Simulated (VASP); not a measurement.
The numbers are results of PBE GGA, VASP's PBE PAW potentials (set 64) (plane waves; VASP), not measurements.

A VASP calculation is set up with these files.

File KPOINTS:
```
kpoints
0
gamma
11 11 11
```

INCAR:
```
NSW=1   ! most ionic steps
IBRION=8   ! DFPT with symmetry
ENCUT=400
LWAVE=.False.
SIGMA=0.02
GGA=PE   ! PBE
EDIFF=1E-8   ! SCF stop (eV)
LASPH=.True.
LREAL=.False.
ISIF=2
SYSTEM=LiCl
ISMEAR=-1   ! Fermi-Dirac
LCHARG=.False.
LEPSILON=.True.
NELM=100   ! most electronic steps
ALGO=Normal   ! blocked Davidson
PREC=Accurate
```

File POSCAR:
```
LiCl
1
    0.0000000000     2.4803460000     2.4803460000
    2.4803460000     0.0000000000     2.4803460000
    2.4803460000     2.4803460000     0.0000000000
Li Cl
1 1
Direct
  0.0000000000   0.0000000000   0.0000000000
  0.5000000000   0.5000000000   0.5000000000
```

POTCAR, in this order: Li_sv Cl (PBE.64 set). Program: vasp_std.

Output of the run:

File OUTCAR:
```


 HEAD OF MICROSCOPIC STATIC DIELECTRIC TENSOR (INDEPENDENT PARTICLE, excluding Hartree and local field effects)
 ------------------------------------------------------
           3.401077     0.000000     0.000000
           0.000000     3.401077     0.000000
           0.000000     0.000000     3.401077
 ------------------------------------------------------

 MACROSCOPIC STATIC DIELECTRIC TENSOR (including local field effects in DFT)
 ------------------------------------------------------
           3.097247     0.000000    -0.000000
           0.000000     3.097247    -0.000000
           0.000000     0.000000     3.097247
 ------------------------------------------------------

 PIEZOELECTRIC TENSOR (including local field effects)  for field in x, y, z        (e  Angst)
          XX          YY          ZZ          XY          YZ          ZX
  --------------------------------------------------------------------------------
  x     0.00000     0.00000     0.00000     0.00000     0.00000     0.00000
  y     0.00000     0.00000     0.00000     0.00000     0.00000     0.00000
  z     0.00000     0.00000     0.00000     0.00000     0.00000     0.00000

 PIEZOELECTRIC TENSOR (including local field effects)  for field in x, y, z        (C/m^2)
          XX          YY          ZZ          XY          YZ          ZX
  --------------------------------------------------------------------------------
  x     0.00000     0.00000     0.00000     0.00000     0.00000     0.00000
  y     0.00000     0.00000     0.00000     0.00000     0.00000     0.00000
  z     0.00000     0.00000     0.00000     0.00000     0.00000     0.00000

 BORN EFFECTIVE CHARGES (including local field effects) (in |e|, cummulative output)
 ---------------------------------------------------------------------------------
 ion    1
    1     1.16243     0.00000     0.00000
    2     0.00000     1.16243     0.00000
    3     0.00000     0.00000     1.16243
 ion    2
    1    -1.16243     0.00000     0.00000
    2     0.00000    -1.16243     0.00000
    3     0.00000     0.00000    -1.16243

   1 f  =    7.374980 THz    46.338365 2PiTHz  246.002848 cm-1    30.500452 meV

   2 f  =    7.374980 THz    46.338365 2PiTHz  246.002848 cm-1    30.500452 meV

   3 f  =    7.374980 THz    46.338365 2PiTHz  246.002848 cm-1    30.500452 meV

   4 f/i=    0.075306 THz     0.473160 2PiTHz    2.511928 cm-1     0.311439 meV

   5 f/i=    0.075306 THz     0.473160 2PiTHz    2.511928 cm-1     0.311439 meV

   6 f/i=    0.075306 THz     0.473160 2PiTHz    2.511928 cm-1     0.311439 meV

 MACROSCOPIC STATIC DIELECTRIC TENSOR IONIC CONTRIBUTION
 ------------------------------------------------------
           6.038284    -0.000000     0.000000
          -0.000000     6.038284    -0.000000
           0.000000    -0.000000     6.038284
 ------------------------------------------------------

 ELASTIC MODULI CONTR FROM IONIC RELAXATION (kBar)
 Direction    XX          YY          ZZ          XY          YZ          ZX
 --------------------------------------------------------------------------------
 XX           0.0000      0.0000      0.0000      0.0000      0.0000      0.0000
 YY           0.0000      0.0000      0.0000      0.0000      0.0000      0.0000
 ZZ           0.0000      0.0000      0.0000      0.0000      0.0000      0.0000
 XY           0.0000      0.0000      0.0000      0.0000      0.0000      0.0000
 YZ           0.0000      0.0000      0.0000      0.0000      0.0000      0.0000
 ZX           0.0000      0.0000      0.0000      0.0000      0.0000      0.0000
 --------------------------------------------------------------------------------

 PIEZOELECTRIC TENSOR IONIC CONTR  for field in x, y, z        (C/m^2)
          XX          YY          ZZ          XY          YZ          ZX
  --------------------------------------------------------------------------------
  x     0.00000     0.00000     0.00000     0.00000     0.00000     0.00000
  y     0.00000     0.00000     0.00000     0.00000     0.00000     0.00000
  z     0.00000     0.00000     0.00000     0.00000     0.00000     0.00000
```
(Selected blocks of OUTCAR.)

File OUTCAR:
```
 val. band max:        1.4002126219   @ k =  -0.0909   0.0909   0.0000

 cond. band min:       8.2784235654   @ k =   0.4545   0.0000   0.0000


 Fermi energy:         1.8103875430

 k-point     1 :       0.0000    0.0000    0.0000
  band No.  band energies     occupation
      1     -42.0614      2.00000
      2     -12.3779      2.00000
      3       1.3968      2.00000
      4       1.3968      2.00000
      5       1.3968      2.00000
      6       8.4969      0.00000
      7      13.3957      0.00000
      8      13.3957      0.00000
      9      13.3957      0.00000

 k-point     2 :       0.0909    0.0000    0.0000
  band No.  band energies     occupation
      1     -42.0610      2.00000
      2     -12.3281      2.00000
      3       1.0651      2.00000
      4       1.3698      2.00000
      5       1.3698      2.00000
      6       8.7619      0.00000
      7      12.9132      0.00000
      8      13.4463      0.00000
      9      13.4463      0.00000

 k-point     3 :       0.1818    0.0000    0.0000
  band No.  band energies     occupation
      1     -42.0603      2.00000
      2     -12.1915      2.00000
      3       0.2766      2.00000
      4       1.3002      2.00000
      5       1.3002      2.00000
      6       9.1060      0.00000
      7      12.5252      0.00000
      8      12.8956      0.00000
      9      12.8956      0.00000

 k-point     4 :       0.2727    0.0000    0.0000
  band No.  band energies     occupation
      1     -42.0591      2.00000
      2     -11.9995      2.00000
      3      -0.6166      2.00000
      4       1.2145      2.00000
      5       1.2145      2.00000
      6       8.9365      0.00000
      7      11.9837      0.00000
      8      11.9837      0.00000
      9      13.1597      0.00000

 k-point     5 :       0.3636    0.0000    0.0000
  band No.  band energies     occupation
      1     -42.0577      2.00000
      2     -11.8082      2.00000
      3      -1.3538      2.00000
...
```

At this cut-off the stress carries a Pulay error, which pulls relaxed volumes low.

The structure is rock-salt LiCl from a computed database's entry, with the cell rescaled; how it stands against other phases isn't given here. The cell was not relaxed at this level and is compressed (computed pressure about 3.2 GPa), which raises the optical phonon frequency and lowers the ionic part of the dielectric constant against the relaxed crystal. The run is one of a series of settings (EDIFF = 1E-8, IBRION = 8, LEPSILON = .TRUE., NSW = 1 against the base run), some of them coarse on purpose.
